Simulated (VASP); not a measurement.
VASP runs on Sb (space group R-3m) share one base input (PBE GGA, plane waves, VASP's PBE PAW potentials (set 64)) and change the settings named in each case.

File KPOINTS:
```
Automatic
0
G
7 7 7
```

INCAR:
```
SYSTEM = Sb
PREC = Accurate
ENCUT = 300
EDIFF = 1E-6
NELM = 100
ALGO = Normal
LREAL = .FALSE.
LASPH = .TRUE.
ISMEAR = -1
SIGMA = 0.1
GGA = PE
LMAXMIX = 4
LWAVE = .FALSE.
LCHARG = .FALSE.
ISIF = 2
```

**POSCAR**
```
Sb
1
    3.9573420000    -2.1550000000     0.0000000000
    3.9573420000     2.1550000000     0.0000000000
    2.7838200000     0.0000000000     3.5432930000
Sb
2
Direct
  0.2335000000   0.2335000000   0.2335000000
  0.7665000000   0.7665000000   0.7665000000
```

POTCAR, in this order: Sb (PBE.64 set). Program: vasp_std.

```
change                                                                                                              E(σ→0) (eV/atom)  pressure (GPa)  largest force (eV/Å)  −TS (eV)
------------------------------------------------------------------------------------------------------------------  ----------------  --------------  --------------------  --------
base run                                                                                                                     -4.1342            2.75                 0.208   -0.0081
GGA removed, POTCAR Sb (LDA.64 set)                                                                                          -4.8181           -0.95                 0.086   -0.0079
GGA_COMPAT = .FALSE., LNONCOLLINEAR = .TRUE., LSORBIT = .TRUE., MAGMOM = 0.0 0.0 0.0 0.0 0.0 0.0, program vasp_ncl           -4.1998            2.86                 0.209   -0.0088
KPOINTS 6×6×6 Γ-centred mesh                                                                                                 -4.1340               …                 0.127   -0.0102
```

**Question.** One entry is withheld; supply it.

**Answer.** 
- KPOINTS 6×6×6 Γ-centred mesh, pressure (GPa): 2.77

Energies of different potentials or functionals have different zeros. Unless said otherwise, spin-orbit coupling is left out, though it shifts the bands of the heavy elements here.

Left out are runs that ran out of time, are held back, or changed the cell or the kind of run, fixed moments of cells without a moment, rows past the twelfth, gaps on odd meshes, pressures of charged cells and columns that move by less than the noise.

The structure is a typed Sb crystal (R-3m). The cell was not relaxed at this level, forces remain on its atoms. These forces are not converged with the k-mesh: the largest is 0.208 eV/Å at 7×7×7 and 0.127 eV/Å at 6×6×6, so its change between functionals is only rough.
